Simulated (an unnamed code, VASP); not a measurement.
# Y2CF2: VASP beside the unnamed code, part 2 of 2

One calculation is typed for both programs; each brings its own data sets. How far apart do they land? The cell is taken from a series of runs on this material, whose earlier steps may have relaxed, scaled, displaced or heated it; both programs get it as it stands.

VASP 6.6.1 and the unnamed code.

So far: The structure; the unnamed code: single point, LDA; VASP: single point, LDA.

### 3. VASP: single point, LDA (continued)

Level of this step: VASP Kohn-Sham DFT of a periodic cell, LDA, VASP PAW LDA potentials, recommended; plane waves and PAW (C, Y_sv, F) (VASP).

Numbers of over 12 decimals in the logs are rounded to 6 here.

OUTCAR, selected parts (step 3):

```text
 ion  position               nearest neighbor table
   1  0.000  0.000  0.500-   2 2.40   3 2.40   2 2.40   3 2.40   3 2.40   2 2.40
   2  0.333  0.667  0.560-   4 2.38   4 2.38   4 2.38   1 2.40   1 2.40   1 2.40   3 3.17   3 3.17
                             3 3.17
   3  0.667  0.333  0.440-   5 2.38   5 2.38   5 2.38   1 2.40   1 2.40   1 2.40   2 3.17   2 3.17
                             2 3.17
   4  0.667  0.333  0.617-   2 2.38   2 2.38   2 2.38
   5  0.333  0.667  0.383-   3 2.38   3 2.38   3 2.38

----------------------------------------------------------------------------------------

  volume of cell :     224.4737

  direct lattice vectors                    reciprocal lattice vectors
     3.600000000  0.000000000  0.000000000     0.277777778  0.160375150  0.000000000
    -1.800000000  3.117690000  0.000000000     0.000000000  0.320750299  0.000000000
     0.000000000  0.000000000 20.000000000     0.000000000  0.000000000  0.050000000

 Following reciprocal coordinates:
            Coordinates               Weight
  0.000000  0.000000  0.000000      1.000000
  0.166667 -0.000000  0.000000      6.000000
  0.333333  0.000000  0.000000      6.000000
  0.500000  0.000000  0.000000      3.000000
  0.166667  0.166667  0.000000      6.000000
  0.333333  0.166667  0.000000     12.000000
  0.333333  0.333333  0.000000      2.000000
   k-points           NKPTS =      7   k-points in BZ     NKDIM =      7   number of bands    NBANDS=     28
   number of dos      NEDOS =    301   number of ions     NIONS =      5
   total plane-waves  NPLWV = 117600
   dimension x,y,z NGX =    28 NGY =   28 NGZ =  150
   dimension x,y,z NGXF=    56 NGYF=   56 NGZF=  300
   ions per type =               1   2   2
   NGX,Y,Z   is equivalent  to a cutoff of  12.93, 12.93, 12.47 a.u.
[...]
E-fermi :  -2.1161

 val. band max:       -2.5848761552   @ k =   0.5000   0.0000   0.0000
 cond. band min:      -1.1989195393   @ k =   0.5000   0.0000   0.0000
 fundamental gap:      1.3859566159
 Fermi energy:        -2.1160735284

 k-point     1 :       0.0000    0.0000    0.0000
  band No.  band energies     occupation
      1     -43.2867      2.00000
      2     -43.1345      2.00000
      3     -25.8779      2.00000
      4     -25.8353      2.00000
      5     -23.5953      2.00000
      6     -23.2479      2.00000
      7     -23.2479      2.00000
      8     -23.0978      2.00000
      9     -23.0978      2.00000
     10     -22.8022      2.00000
     11     -10.4523      2.00000
     12      -7.9576      2.00000
     13      -7.8110      2.00000
     14      -7.8109      2.00000
     15      -7.6976      2.00000
     16      -7.6976      2.00000
     17      -7.3505      2.00000
     18      -3.7142      2.00000
     19      -2.9157      2.00000
     20      -2.9157      2.00000
     21       0.3878      0.00000
     22       0.3879      0.00000
     23       0.7777      0.00000
     24       0.9816      0.00000
     25       1.9675      0.00000
     26       2.8079      0.00000
     27       2.9955      0.00000
     28       3.4630      0.00000

 k-point     2 :       0.1667   -0.0000    0.0000
  band No.  band energies     occupation
      1     -43.2635      2.00000
      2     -43.1291      2.00000
      3     -25.8924      2.00000
      4     -25.8841      2.00000
      5     -23.8108      2.00000
      6     -23.3088      2.00000
      7     -23.2578      2.00000
      8     -23.1049      2.00000
      9     -22.9338      2.00000
     10     -22.8906      2.00000
     11     -10.3635      2.00000
     12      -7.8528      2.00000
     13      -7.7983      2.00000
     14      -7.7599      2.00000
     15      -7.7535      2.00000
     16      -7.6739      2.00000
     17      -7.2819      2.00000
     18      -3.5038      2.00000
     19      -3.2538      2.00000
     20      -2.9440      2.00000
     21      -0.1633      0.00000
     22       0.8937      0.00000
     23       1.3576      0.00000
     24       1.4040      0.00000
     25       1.6253      0.00000
     26       3.0173      0.00000
     27       3.1586      0.00000
     28       3.6413      0.00000

 k-point     3 :       0.3333    0.0000    0.0000
  band No.  band energies     occupation
      1     -43.2116      2.00000
      2     -43.1236      2.00000
      3     -26.0091      2.00000
      4     -25.9449      2.00000
      5     -23.9091      2.00000
      6     -23.4138      2.00000
      7     -23.2448      2.00000
      8     -23.1471      2.00000
      9     -23.1339      2.00000
     10     -22.8416      2.00000
     11     -10.1082      2.00000
     12      -7.9778      2.00000
     13      -7.7153      2.00000
     14      -7.6694      2.00000
     15      -7.6375      2.00000
     16      -7.5491      2.00000
     17      -7.4707      2.00000
     18      -3.6956      2.00000
     19      -2.8889      2.00000
     20      -2.8148      2.00000
     21      -0.8922      0.00000
     22       1.7249      0.00000
     23       2.1004      0.00000
     24       2.1583      0.00000
     25       2.5704      0.00000
     26       3.1733      0.00000
     27       4.1016      0.00000
     28       4.2036      0.00000

------------------------ aborting loop because EDIFF is reached ----------------------------------------

  FORCE on cell =-STRESS in cart. coord.  units (eV):
  Direction    XX          YY          ZZ          XY          YZ          ZX
  --------------------------------------------------------------------------------------
  augment    62.74050    62.74050    62.51455     0.00005    -0.00001     0.00001
  -------------------------------------------------------------------------------------
  Total       -1.5884602     -1.5884587      5.7723053     -0.0000000      0.0000000      0.0000000
  in kB      -11.3376097    -11.3375991     41.1997373     -0.0000000      0.0000000      0.0000000
  external PRESSURE =       6.1748428 kB  Pullay stress =       0.0000000 kB

 VOLUME and BASIS-vectors are now :
 -----------------------------------------------------------------------------
  energy-cutoff  :      520.00
  volume of cell :      224.47
      direct lattice vectors                 reciprocal lattice vectors
     3.600000000  0.000000000  0.000000000     0.277777778  0.160375150  0.000000000
    -1.800000000  3.117690000  0.000000000     0.000000000  0.320750299  0.000000000
     0.000000000  0.000000000 20.000000000     0.000000000  0.000000000  0.050000000

 POSITION                                       TOTAL-FORCE (eV/Angst)
 -----------------------------------------------------------------------------------
      0.00000      0.00000     10.00000         0.000000      0.000000      0.000000
     -0.00000      2.07846     11.20000        -0.000000      0.000000      3.201798
      1.80000      1.03923      8.80000         0.000000     -0.000000     -3.201798
      1.80000      1.03923     12.35000        -0.000000      0.000000     -0.387432
     -0.00000      2.07846      7.65000         0.000000     -0.000000      0.387432
 -----------------------------------------------------------------------------------
    total drift:                                0.000000     -0.000000      0.000000

  FREE ENERGIE OF THE ION-ELECTRON SYSTEM (eV)
  ---------------------------------------------------
  free  energy   TOTEN  =       -40.3060451595 eV

  energy  without entropy=      -40.3060451595  energy(sigma->0) =      -40.30604516

 vacuum level on the upper side and lower side of the slab         2.690         2.690

[... 4 further parts left out ...]
```

The run ends at a pressure of 0.62 GPa, with forces up to 3.2 eV/Å.

### 4. Differences

Known differences besides the potentials themselves: the two LDA forms differ slightly; the unnamed code cuts the interaction across the vacuum, VASP repeats the sheet with a dipole correction (LDIPOL); the cutoff is 420 eV in the unnamed code and 520 eV in VASP; VASP's log shows a relativistic correction to its local exchange, the unnamed code's none. Total energies have different zeros and are not compared.

The two programs side by side:

```csv
quantity,unnamed code,VASP,difference
gap on the k mesh (eV),1.397,1.386,+0.011
```

Forces (eV/Å; atoms numbered as in POSCAR):

```csv
atom,"unnamed code x, y, z","VASP x, y, z"
C1,"0.000, 0.000, 0.000","0.000, 0.000, 0.000"
Y2,"0.000, 0.000, 3.194","0.000, 0.000, 3.202"
Y3,"0.000, 0.000, -3.194","0.000, 0.000, -3.202"
F4,"0.000, 0.000, -0.398","0.000, 0.000, -0.387"
F5,"0.000, 0.000, 0.398","0.000, 0.000, 0.387"
```

The forces differ by 4.7 meV/Å r.m.s., which is 0.4 % of the r.m.s. force of 1.178 eV/Å (both taken over all components). A gap on the mesh is an upper bound, since the band edges may lie between its points. Where the cell holds vacuum, a pressure given here is an average over it and none of the material.

### 5. What came out

| Item | Value |
| --- | --- |
| r.m.s. force difference (single point, LDA) | 0.40 % of the r.m.s. force |

What this shows: The r.m.s. force difference is 0.40 % of the r.m.s. force (single point, LDA), within the 3 % picked in this series as the mark of a large difference. How closely two codes agree says nothing of how well the functional describes the real material.

What the underlying runs cost (SCF, LDA, Y2CF2, 5 atoms, k-mesh 6×6×1), on shared hosts:

| program | cutoff | hardware | wall time |
| --- | --- | --- | --- |
| VASP | 520 eV | 1 MPI rank of an x86-64 processor (model not recorded) | not given |
| unnamed code | 420 eV | 2 threads of Arm Neoverse V1 | 2.6 s |

[Lines on the potential files, build, host, timing and source positions are cut from VASP's logs without a mark.]

[Logs are printed without paths, hosts, clocks, repeated set-up lines and the standing remarks that a program may print on its own settings, such as how far it seeks lower states.]

[Hosts, paths, dates, database ids (printed as entryN), source tags and the programs' standing remarks are cut or masked in the printed files.]

[VASP runs that did not converge can be left out without a line of their own.]
